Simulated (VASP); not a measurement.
Here is the system:

```yaml
crystal:
  lattice:
    - [0.00000, 3.10634, 3.10634]
    - [3.10634, 0.00000, 3.10634]
    - [3.10634, 3.10634, 0.00000]
  atoms:
    - { symbol: Pb, position: [0.00000, 0.00000, 0.00000] }
    - { symbol: Se, position: [0.50000, 0.50000, 0.50000] }
```

Calculation: PBE GGA, VASP's PBE PAW potentials (set 64) (plane waves; VASP 6.6.1). Settings: 480 eV cut-off, 8×8×8 Γ-centred mesh, Gaussian smearing of 0.050 eV, potentials Pb_d Se.

Unless said otherwise, spin-orbit coupling is left out, though it shifts the bands of the heavy elements here.

Each row applies one change to this cell, which was relaxed at other settings and keeps the small stress of the first row; at a fixed cut-off the stress holds a Pulay part, so it need not integrate to ΔE exactly. Stress is in GPa, positive when the cell is compressed; gaps are those on the k-mesh, and 0.00 means metallic.

```csv
change,ΔE (meV/atom),σxx,σyy,σzz,"largest shear component, with its sign (GPa)",gap (eV)
none,0.0,0.10,0.10,0.10,0.00,0.43
shear strain γ_xz = -1.0 %,0.2,0.10,0.10,0.10,0.17,0.39
uniaxial strain of +1.5 % along y,1.9,-0.08,-1.48,-0.08,0.00,0.47
isotropic strain of +4.0 %,___,___,___,___,___,___
```

### Question
Complete the blanks.

### Answer

- isotropic strain of +4.0 %, ΔE (meV/atom): 52.5
- isotropic strain of +4.0 %, σxx: -4.17
- isotropic strain of +4.0 %, σyy: -4.17
- isotropic strain of +4.0 %, σzz: -4.17
- isotropic strain of +4.0 %, largest shear component, with its sign (GPa): 0.00
- isotropic strain of +4.0 %, gap (eV): 0.71

Failed runs are left out, and for metals the shear rows, which the mesh's noise covers.

The compound is PbSe in the rock salt structure.
